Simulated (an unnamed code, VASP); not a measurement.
**Te2Mo: VASP beside the unnamed code**

One calculation is typed for both programs; each brings its own data sets. How far apart do they land? Of the first pair: The structure shown is the start of the unnamed-code relaxation below; VASP solves that cell, so the two are compared at the walk's first step.

Program: the unnamed code. Level of theory: plane waves, with VASP 6.6.1 beside it; PBEsol. Results are calculated unless marked as measured.

## (1) Starting point

The cell holds 3 atoms: 1 Mo and 2 Te. Cell: a = 3.430 Å, b = 3.404 Å, c = 30.424 Å, α = 90.0°, β = 90.0°, γ = 120.2°. Vacuum lies along c.

## (2) the unnamed code: relaxation, PBEsol

The unnamed code runs on its PAW soft_1 files.

The two programs are compared at the cell with which this relaxation starts, whose forces are those of its first step.

Input file input.yaml:

```yaml
crystal:
  lattice:
    - [3.4296028271, 0.0, 0.0]
    - [-1.7148014135, 2.9404219414, 0.0]
    - [0.0, 0.0, 30.424]
  atoms:
    - { symbol: Mo, position: [0.0, 0.0, 0.328687878] }
    - { symbol: Te, position: [0.3333333333, 0.6666666667, 0.3899785126] }
    - { symbol: Te, position: [0.6666666667, 0.3333333333, 0.2673972434] }
  periodic: [true, true, false]
kpoints:
  mp_grid: { grid: [15, 15, 1] }
hamiltonian:
  xc: pbesol
  pseudopotentials: { kind: paw, paw: { folder: soft_1 }, xc_functional: pbe }
scf:
  occupations: { method: methfessel_paxton, width: 0.2 }
output:
  forces: true
  stress: true
  eigenvalues: true
relax:
  adjacent_minimum: "off"
  f_tol: 0.001
  max_steps: 60
```

Command:

```bash
dft run input.yaml --threads 4 --pin off --max-ram 16384MiB --backend cpu --events-out ev --progress --plain --runs-dir out
```

Numbers of over 12 decimals in the logs are rounded to 6 here.

The log of the run:

```text
Warning: output.stress: scf.convergence.dr2_threshold = 1e-9 eV (the default of a walk held to its f_tol) is looser than the 3e-10 eV advised for a printed stress (1e-10 eV for each atom of the cell: 3). What an SCF threshold leaves in a stress goes as its square root, and in the free energy as the threshold itself, and one threshold admits the most on a small cell: [figures from the program's tests cut] Every solve  [...]
Engine: dft, aarch64-unknown-linux-gnu
Pseudopotentials: kind: paw
Pseudopotential: Mo, paw, valence charge 14, recommended cutoff 420 eV (normal), soft_1/Mo.paw
Pseudopotential: Te, paw, valence charge 16, recommended cutoff 420 eV (normal), soft_1/Te.paw
Functional definition: PBEsol
  exchange = pbesol_x
  correlation = pbesol_c
Crystal: 3 atoms, lattice volume = 306.810 Å³
Basis set: ecut = 420 eV, 5989 PW (Γ), exchange–correlation on 48×48×432 points (8 copies of the dense FFT grid, shifted against one another)
Bands: 28, of which v1, the nominal top of the filled ones, is band 23 counted from 1 (22 counted from 0)
Symmetry: 4 space group operations
Space group: C2/m (ITA 12), of the structure as read, at distance tolerance 6.7e-5 Å
k-points: 64 of 225
Non-local potential: Mo, projectors of the file, l = 0: 3, l = 1: 2, l = 2: 2, l = 3: 1
Non-local potential: Te, projectors of the file, l = 0: 2, l = 1: 2, l = 2: 2, l = 3: 1
PAW form: soft (Blöchl's): semilocal exchange-correlation on the pseudo side does not see the compensation charge
PAW frozen core: Mo, regenerated for the run's functional, and the local potential with it (the file was generated under x = pbe(κ = 0.804, μ = 0.219515), c = pbe(β = 0.066725))
PAW frozen core: Te, regenerated for the run's functional, and the local potential with it (the file was generated under x = pbe(κ = 0.804, μ = 0.219515), c = pbe(β = 0.066725))
PAW one-centre angular grid: Mo, 590 points (default); XC on 64 Gauss nodes
PAW one-centre angular grid: Te, 590 points (default); XC on 64 Gauss nodes
Initial density: superposition of atomic densities (neutral atoms: chi_scale 0, normalization atom)
Initial wavefunctions: pseudopotential atomic-orbital guess
Functional: x = pbesol(κ = 0.804, μ = 0.123457), c = pbesol(β = 0.046)
SCF iter   1: F=—  HF=-18701.692069 eV  |F-HF|=—  |Δ(HF+E_count)|=         —  Δρ=2.35e-2  dr2=2.32e0  ethr=3.10e-3  ⟨swp⟩=16.0  Hψ=13934  notcnv=0
preconditioner: auto → LDOS  [metal: Δε(μ)=0.105 eV  Ē_g=7.794 eV  σ=0.200 eV  W_gap=0.39  n_scr=18 (ndim 8)  ℏωp=9.0 eV  f_vac=0.735  D(μ)=0.76/eV (n_scr^D=6)  β→1.0]
SCF iter   2: F=—  HF=-18701.632209 eV  |F-HF|=—  |Δ(HF+E_count)|=   5.99e-2  S|Δr|=    0.00e0  Δρ=2.36e-2  dr2=2.49e0  ethr=3.10e-3  ⟨swp⟩=4.3  Hψ=5079  notcnv=0  defer=7
SCF iter   3: F=—  HF=-18700.990144 eV  |F-HF|=—  |Δ(HF+E_count)|=   6.42e-1  S|Δr|=    0.00e0  Δρ=3.64e-3  dr2=7.37e-2  ethr=3.10e-3  ⟨swp⟩=3.9  Hψ=4954  notcnv=0  defer=9
SCF iter   4: F=—  HF=-18700.977808 eV  |F-HF|=—  |Δ(HF+E_count)|=   1.23e-2  S|Δr|=    0.00e0  Δρ=8.20e-4  dr2=7.71e-3  ethr=1.60e-4  ⟨swp⟩=2.7  Hψ=3024  notcnv=0  defer=5
SCF iter   5: F=—  HF=-18700.976242 eV  |F-HF|=—  |Δ(HF+E_count)|=   1.57e-3  S|Δr|=    0.00e0  Δρ=2.33e-4  dr2=2.74e-4  ethr=1.68e-5  ⟨swp⟩=4.1  Hψ=4386  notcnv=0  defer=5
SCF iter   6: F=—  HF=-18700.976272 eV  |F-HF|=—  |Δ(HF+E_count)|=   3.05e-5  S|Δr|=    0.00e0  Δρ=5.64e-5  dr2=5.94e-6  ethr=5.95e-7  ⟨swp⟩=3.5  Hψ=3638  notcnv=0  defer=5
SCF iter   7: F=—  HF=-18700.976270 eV  |F-HF|=—  |Δ(HF+E_count)|=   2.68e-6  S|Δr|=    0.00e0  Δρ=9.83e-6  dr2=1.83e-7  ethr=1.29e-8  ⟨swp⟩=3.5  Hψ=4069  notcnv=0  defer=6
iter 8 did not close the SCF: its close was put off until two iterations running show no level that it waits for move by more than its bar (scf_convergence_deferred on its scf_iter line)
SCF iter   8: F=-18700.976270 eV  HF=-18700.976270 eV  |F-HF|=1.58e-8  |Δ(HF+E_count)|=   5.27e-7  S|Δr|=    0.00e0  Δρ=1.53e-6  dr2=6.42e-9  ethr=2.17e-10  ⟨swp⟩=15.7  Hψ=12102  notcnv=0
[...]
Initial density: handed on by an earlier stage of this run
Initial wavefunctions: those handed on with the density
iter 1 solved again at ethr=1.59e-5 eV; its pass at ethr=3.10e-3 eV (dr2=7.30e-3 eV) is discarded
SCF iter   1: F=—  HF=-18700.973650 eV  |F-HF|=—  |Δ(HF+E_count)|=         —  Δρ=1.03e-3  dr2=6.81e-3  ethr=1.59e-5  ⟨swp⟩=3.0  Hψ=6763  notcnv=0  defer=4
preconditioner: auto → LDOS  [insulator: Δε(μ)=0.151 eV  Ē_g=7.341 eV  σ=0.200 eV  W_gap=0.56  n_scr=18 (ndim 8)  ℏωp=9.0 eV  f_vac=0.738  D(μ)=0.71/eV (n_scr^D=6)  ε∞_Penn≈2.5  β→1.0]
SCF iter   2: F=—  HF=-18700.974720 eV  |F-HF|=—  |Δ(HF+E_count)|=   1.07e-3  S|Δr|=    0.00e0  Δρ=1.38e-3  dr2=1.75e-2  ethr=1.48e-5  ⟨swp⟩=3.2  Hψ=3411  notcnv=0  defer=4  recentre
SCF iter   3: F=—  HF=-18700.972867 eV  |F-HF|=—  |Δ(HF+E_count)|=   1.85e-3  S|Δr|=    0.00e0  Δρ=3.59e-4  dr2=9.34e-4  ethr=1.48e-5  ⟨swp⟩=3.1  Hψ=2847  notcnv=0  defer=4
SCF iter   4: F=—  HF=-18700.972761 eV  |F-HF|=—  |Δ(HF+E_count)|=   1.06e-4  S|Δr|=    0.00e0  Δρ=4.13e-5  dr2=1.88e-5  ethr=2.03e-6  ⟨swp⟩=2.9  Hψ=2797  notcnv=0  defer=4
SCF iter   5: F=—  HF=-18700.972743 eV  |F-HF|=—  |Δ(HF+E_count)|=   1.80e-5  S|Δr|=    0.00e0  Δρ=7.67e-6  dr2=1.79e-7  ethr=1.32e-9  ⟨swp⟩=12.9  Hψ=13849  notcnv=0
SCF iter   6: F=-18700.972743 eV  HF=-18700.972743 eV  |F-HF|=1.10e-8  |Δ(HF+E_count)|=   2.25e-8  S|Δr|=    0.00e0  Δρ=2.28e-6  dr2=1.51e-8  ethr=3.90e-10  ⟨swp⟩=5.1  Hψ=7986  notcnv=0
SCF 2 converged in 6 iterations: F = -18700.972743 eV  dr2 = 1.51e-8
relax step   2: F+E_penalty+E_count = -18700.97274292 eV  Δ(F+E_penalty+E_count) = +3.527e-3 eV  max|allowed force component| = 2.234e-1 eV/Å  Δτ_max = 0.0298 Å  (6 SCF iters, dr2 threshold 6.06e-7 eV, rejected (line search))
[...]
relax step   3: F+E_penalty+E_count = -18700.97726340 eV  Δ(F+E_penalty+E_count) = -9.931e-4 eV  max|allowed force component| = 1.663e-3 eV/Å  Δτ_max = 0.0098 Å  (8 SCF iters, dr2 threshold 1.00e-7 eV, accepted)
[...]
relax step   4: F+E_penalty+E_count = -18700.97726340 eV  Δ(F+E_penalty+E_count) = +0.000e0 eV  max|allowed force component| = 1.663e-3 eV/Å  Δτ_max = 0.0000 Å  (2 SCF iters, accepted)
[...]
relax step   5: F+E_penalty+E_count = -18700.97726406 eV  Δ(F+E_penalty+E_count) = -6.665e-7 eV  max|allowed force component| = 3.028e-4 eV/Å  Δτ_max = 0.0004 Å  (4 SCF iters, accepted)
SCF converged after 4 iterations
Stability not checked: this state was not tested for a lower state beside it, because cold or Methfessel-Paxton smearing, or corrected tetrahedra, fill the levels in a way that the test cannot read (fill_not_monotonic; see scf.lower_state_search)
Free energy (F): -18700.977264 eV
Harris-Foulkes:  -18700.977264 eV  (|F-HF|=1.82e-10)
Internal energy: -18700.982371 eV  (E = F + TS)
E sigma→0 (E₀):  -18700.978541 eV
Entropy (-TS):   0.005107 eV (1.702 meV/atom)
Fermi energy:    -4.249200 eV
--- Per-component energies (eV) ---
  E_band       = -1362.860467
  E_kinetic    = 769.746032
  E_local      = -112305.038257  (includes V_loc(G=0)·N_el)
  E_nonlocal   = 289.123628
  E_hartree    = 55631.268608
  E_xc         = -418.774833
  E_vxc        = -423.726245  (∫ρ·V_xc dr)
  E_paw        = -12343.013560  (= ΣΔE_a)
  E_vpaw       = -955.504747  (= ΣTr[D̂ρ^β])
  E_aug_tail   = 0.000217  (compensation charges beyond the density's cutoff)
  E_ewald      = 49674.746871
  E_core_change = 0.958922  (= ΣΔE_core)
  E_smearing   = 0.005107  (= −TS)
  E_closure    = -0.000000  (closes the sum)
  Σ components = -18700.977264   (vs F -18700.977264, Δ=0.00e0)
--- Forces (eV/Å), atoms counted from 1 ---
  atom   1  Mo     0.00000000     0.00000000     0.00000000
  atom   2  Te    -0.00000000    -0.00030284    -0.00010993
  atom   3  Te     0.00000000     0.00030284     0.00010993
  max |Σ_I F_I| component: 0.00e0 eV/Å
--- 2D stress c σ (N/m, compression-positive) ---
       -0.001909       0.000000       0.000000
        0.000000       1.049862       0.000000
        0.000000       0.000000       0.000000
  P = ½ c Tr σ = 0.5240 N/m
--- Band table (eV; the first three rows and the last of 64) ---
  k-point 0: bands = [... 19 lower, -6.5456, -5.7886, -4.9807, -4.9030, -2.4797, -2.3749, -0.6791, -0.4396, ... 1 higher]
  k-point 1: bands = [... 19 lower, -6.4397, -5.7824, -5.0660, -5.0130, -2.7259, -2.4710, -0.8184 (-0.8185°), -0.5801, ... 1 higher]
  k-point 2: bands = [... 19 lower, -6.3789, -5.8613, -5.3286, -5.2469, -3.3288, -2.5096, -1.7104, -0.7695, ... 1 higher]
  k-point 63: bands = [... 19 lower, -7.8257, -7.5598, -6.7565, -4.4813, -4.1143, -3.0429, -2.8207, -1.1290, ... 1 higher]
  ° read free of the cell's end (the report's vacuum.weakly_bound_levels)
--- Relaxed structure (5 steps of the walk, 4 accepted, 0 SCFs on fresh bases) ---
  F+E_penalty+E_count = -18700.97726406 eV   max|allowed force component| = 3.028e-4 eV/Å
  cell:  # Å, volume = 306.8102 Å³
    - [3.4296028271, -2.915903273926704e-11, 0.0]
    - [-1.714801413525, 2.940422, 0.0]
    - [0.0, 0.0, 30.424]
  atoms:
    - { symbol: Mo, position: [0, 0, 0.328688] }
    - { symbol: Te, position: [0.334400, 0.668799, 0.390232] }
    - { symbol: Te, position: [0.665600, 0.331201, 0.267144] }
```

It took 44 s on 4 threads of Arm Neoverse V1, shared host; peak memory 0.93 GiB.

## (3) VASP: single point, PBEsol, start cell, pair 1

The same cell, functional, mesh and smearing now go to VASP, with its own data sets.

Lines of VASP's logs that name or quote its potential files are left out.

Input file INCAR:

```
SYSTEM = Te2Mo
PREC = Accurate
ENCUT = 400
EDIFF = 1E-06
NELM = 120
ISMEAR = 1
SIGMA = 0.2
LREAL = .FALSE.
ALGO = Normal
GGA = PS
NBANDS = 19
LASPH = .TRUE.
LORBIT = 11
LWAVE = .FALSE.
LCHARG = .FALSE.
ISIF = 2
LDIPOL = .TRUE.
IDIPOL = 3
DIPOL = 0.5 0.5 0.329
LVHAR = .TRUE.
GGA_COMPAT = .FALSE.
NELMDL = -8
KPAR = 2
```

Input file POSCAR:

```
Te2Mo
1.0
    3.4296028271      0.0000000000      0.0000000000
   -1.7148014135      2.9404219414      0.0000000000
    0.0000000000      0.0000000000     30.4240000000
Mo Te
1 2
Direct
    0.0000000000      0.0000000000      0.3286878780
    0.3333332783      0.6666665566      0.3899785038
    0.6666667217      0.3333334434      0.2673972522
```

Input file KPOINTS:

```
Automatic mesh
0
Gamma
15 15 1
0 0 0
```

Potentials, in the order of the species: Mo_sv and Te (PBE family, release 64).

Command:

```bash
mpirun -np 2 vasp_std
```

The log of the run:

```text
[banner, memory and clock lines left out]
running    2 mpi-ranks, on    1 nodes
 distrk:  each k-point on    1 cores,    2 groups
 distr:  one band on    1 cores,    1 groups

 POSCAR found type information on POSCAR MoTe
 POSCAR found :  2 types and       3 ions
|                                                                             |
|               ----> ADVICE to this user running VASP <----                  |
|                                                                             |
|     You enforced a specific xc type in the INCAR file but a different       |
|     [... a line on the potential file left out ...]
|     I HOPE YOU KNOW WHAT YOU ARE DOING!                                     |
|                                                                             |

 LDA part: xc-table for (Slater+PW92), standard interpolation
 POSCAR, INCAR and KPOINTS ok, starting setup
 FFT: planning ... GRIDC
 FFT: planning ... GRID_SOFT
 FFT: planning ... GRID
 WAVECAR not read
 entering main loop
       N       E                     dE             d eps       ncg     rms          rms(c)
DAV:   1     0.115744229956E+03    0.11574E+03   -0.11202E+04  3456   0.817E+02
DAV:   2    -0.105171180764E+02   -0.12626E+03   -0.12404E+03  3440   0.180E+02
DAV:   3    -0.196677301344E+02   -0.91506E+01   -0.90614E+01  3483   0.429E+01
DAV:   4    -0.198443013479E+02   -0.17657E+00   -0.17608E+00  3569   0.608E+00
DAV:   5    -0.198462554348E+02   -0.19541E-02   -0.19536E-02  3337   0.711E-01
DAV:   6    -0.198463111086E+02   -0.55674E-04   -0.55673E-04  3628   0.949E-02
DAV:   7    -0.198463117412E+02   -0.63261E-06   -0.63252E-06  3334   0.976E-03
DAV:   8    -0.198463117559E+02   -0.14745E-07   -0.14518E-07  2648   0.133E-03    0.168E+01
DAV:   9    -0.193574858135E+02    0.48883E+00   -0.36900E+00  2558   0.113E+01    0.622E+00
DAV:  10    -0.193948565597E+02   -0.37371E-01   -0.46064E+00  2613   0.949E+00    0.441E+00
DAV:  11    -0.191067958274E+02    0.28806E+00   -0.16293E+00  2541   0.617E+00    0.153E+00
DAV:  12    -0.191119822832E+02   -0.51865E-02   -0.95369E-02  2942   0.162E+00    0.951E-01
DAV:  13    -0.191042504482E+02    0.77318E-02   -0.49312E-02  2662   0.129E+00    0.193E-01
DAV:  14    -0.191041952836E+02    0.55165E-04   -0.15214E-03  2851   0.234E-01    0.119E-01
[...]
DAV:  21    -0.191048970088E+02   -0.28731E-04   -0.23838E-06  2453   0.917E-03    0.590E-03
DAV:  22    -0.191049143951E+02   -0.17386E-04   -0.50812E-07  2311   0.265E-03    0.450E-03
DAV:  23    -0.191049229465E+02   -0.85514E-05   -0.36793E-07  2136   0.335E-03    0.118E-03
DAV:  24    -0.191049292618E+02   -0.63153E-05   -0.25944E-07  2201   0.220E-03    0.189E-03
DAV:  25    -0.191049315777E+02   -0.23160E-05   -0.36523E-08  2079   0.786E-04    0.754E-04
DAV:  26    -0.191049331085E+02   -0.15308E-05   -0.15694E-08  1895   0.436E-04    0.467E-04
DAV:  27    -0.191049341227E+02   -0.10141E-05   -0.21697E-08  1897   0.650E-04    0.489E-04
DAV:  28    -0.191049342975E+02   -0.17489E-06   -0.28873E-10  1603   0.177E-04
   1 F= -.19104934E+02 E0= -.19106521E+02  d E =0.476134E-02
```

From OUTCAR (step 3):

```text
ion  position               nearest neighbor table
   1  0.000  0.000  0.329-   3 2.71   2 2.71   3 2.72   2 2.72   3 2.72   2 2.72
   2  0.333  0.667  0.390-   1 2.71   1 2.72   1 2.72
   3  0.667  0.333  0.267-   1 2.71   1 2.72   1 2.72

  LATTYP: Found a base centered orthorhombic cell.
 ALAT       =     3.4296028271
 B/A-ratio  =     1.7147302995
 C/A-ratio  =     8.8709980525

 Subroutine GETGRP returns: Found  4 space group operations
 (whereof  2 operations were pure point group operations)

The static configuration has the point symmetry C_1h.
 The point group associated with its full space group is C_2h.

 Found     64 irreducible k-points:

   k-points           NKPTS =     64   k-points in BZ     NKDIM =     64   number of bands    NBANDS=     19

   dimension x,y,z NGX =    24 NGY =   24 NGZ =  200
   dimension x,y,z NGXF=    48 NGYF=   48 NGZF=  400

   ENCUT  =  400.0 eV  29.40 Ry    5.42 a.u.   5.59  5.55 49.61*2*pi/ulx,y,z

   NELECT =      26.0000    total number of electrons

 k-points in reciprocal lattice and weights: Automatic mesh
   0.00000000  0.00000000  0.00000000       0.004
   0.06666667  0.00000000  0.00000000       0.018
   0.13333333  0.00000000  0.00000000       0.018
   0.20000000  0.00000000  0.00000000       0.018
   0.26666667  0.00000000  0.00000000       0.018
   0.33333333  0.00000000  0.00000000       0.018
   0.40000000  0.00000000  0.00000000       0.018
   0.46666667 -0.00000000  0.00000000       0.018
   0.00000000  0.06666667  0.00000000       0.009
[...]
0.00000000  0.46666667  0.00000000       0.009
   0.06666667  0.46666667  0.00000000       0.009

 dipolmoment           0.000000      0.000000      0.000002 electrons x Angstroem

 average (electrostatic) potential at core
       1 -82.8725       2 -95.7206       3 -95.7206

 E-fermi :  -1.1279

 k-point     1 :       0.0000    0.0000    0.0000
  band No.  band energies     occupation
    ...
      9      -3.5564      2.00000
     10      -3.4779      2.00000
     11      -2.6648      2.00000
     12      -1.8822      2.00000
     13      -1.8151      2.00001
     14       0.6339     -0.00000
     15       0.7350     -0.00000
     16       2.4531     -0.00000
     17       2.6833     -0.00000
     18       2.7665     -0.00000
    ...

 k-point     2 :       0.0667    0.0000    0.0000
  band No.  band energies     occupation
    ...
      9      -3.4762      2.00000
     10      -3.3896      2.00000
     11      -2.6607      2.00000
     12      -1.9898      2.00000
     13      -1.9049      2.00000
     14       0.3243     -0.00000
     15       0.7227     -0.00000
     16       2.2709     -0.00000
     17       2.5474     -0.00000
     18       2.7018     -0.00000
    ...

 k-point     3 :       0.1333    0.0000    0.0000
  band No.  band energies     occupation
    ...
      9      -3.4021      2.00000
     10      -3.3164      2.00000
     11      -2.7542      2.00000
     12      -2.2988      2.00000
     13      -2.0818      2.00000
     14      -0.2394     -0.00000
     15       0.6881     -0.00000
     16       1.3789     -0.00000
     17       2.4374     -0.00000
     18       2.7772     -0.00000
    ...

  Total        0.0566596      0.8134725      0.3731353      0.0000000      0.1440835      0.0000000
  in kB        0.2958790      4.2479916      1.9485304      0.0000000      0.7524110      0.0000000
  external PRESSURE =       2.1641337 kB  Pullay stress =       0.0000000 kB

  energy-cutoff  :      400.00
  volume of cell :      306.81
      direct lattice vectors                 reciprocal lattice vectors
     3.429602827  0.000000000  0.000000000     0.291578953  0.170043623  0.000000000
    -1.714801414  2.940421941  0.000000000     0.000000000  0.340087246  0.000000000
     0.000000000  0.000000000 30.424000000     0.000000000  0.000000000  0.032868788

 POSITION                                       TOTAL-FORCE (eV/Angst)
 -----------------------------------------------------------------------------------
      0.00000      0.00000     10.00000         0.000000      0.000000      0.000000
      0.00000      1.96028     11.86471         0.000000      0.038669      0.127514
      1.71480      0.98014      8.13529        -0.000000     -0.038669     -0.127514
 -----------------------------------------------------------------------------------
    total drift:                                0.000000     -0.000000      0.000026

  FREE ENERGIE OF THE ION-ELECTRON SYSTEM (eV)
  ---------------------------------------------------
  free  energy   TOTEN  =       -19.1049342975 eV

  energy  without entropy=      -19.1096956414  energy(sigma->0) =      -19.10652141

 vacuum level on the upper side and lower side of the slab         3.126         3.126

 total charge
# of ion       s       p       d       tot
------------------------------------------
    1        2.257   6.155   4.003  12.415
    2        1.387   1.966   0.070   3.423
    3        1.387   1.966   0.070   3.423
--------------------------------------------------
tot          5.031  10.087   4.142  19.261

[... 3 further parts left out ...]
```

The run ends at a pressure of 0.22 GPa, with forces up to 0.13 eV/Å.

## (4) Differences

Known differences besides the potentials themselves: the unnamed code cuts the interaction across the vacuum, VASP repeats the sheet with a dipole correction (LDIPOL); the data sets hold 46 valence electrons in the unnamed code (on its PAW soft_1 files) and 26 in VASP; the cutoff is 420 eV in the unnamed code and 400 eV in VASP; the unnamed code makes its cores anew for this functional, VASP keeps those of its PBE data sets. Total energies have different zeros and are not compared.

Forces (eV/Å; atoms numbered as in POSCAR):

| atom | unnamed code x, y, z | VASP x, y, z |
| --- | --- | --- |
| Mo1 | 0.000, 0.000, 0.000 | 0.000, 0.000, 0.000 |
| Te2 | 0.000, 0.039, 0.098 | 0.000, 0.039, 0.128 |
| Te3 | 0.000, -0.039, -0.098 | 0.000, -0.039, -0.128 |

The forces differ by 14 meV/Å r.m.s., which is 21.8 % of the r.m.s. force of 0.063 eV/Å (both taken over all components). Where the cell holds vacuum, a pressure given here is an average over it and none of the material.

## (5) Further runs

Further runs change the set-up of one program: the unnamed code's method, potentials or start, or VASP's data sets, cutoff or form of LDA. The table gives that difference for each run.

```
                                                           run  r.m.s. force difference (meV/Å)
                                                      as above                               14
VASP with the data sets Mo and Te_sv_GW and a cutoff of 520 eV                               18
```

## (6) the unnamed code: relaxation, PBEsol

This run makes the geometry at which the two programs are then compared.

The structure compared here is the end of the unnamed-code relaxation.

This is the run of step 2 again, met here at its other cell.

(Part 1 of 2 ends here.)

[Lines on the potential files, build, host, timing and source positions are cut from VASP's logs without a mark.]

[Logs are printed without paths, hosts, clocks, repeated set-up lines and the standing remarks that a program may print on its own settings, such as how far it seeks lower states.]

[Hosts, paths, dates, database ids (printed as entryN), source tags and the programs' standing remarks are cut or masked in the printed files.]

[VASP runs that did not converge can be left out without a line of their own.]
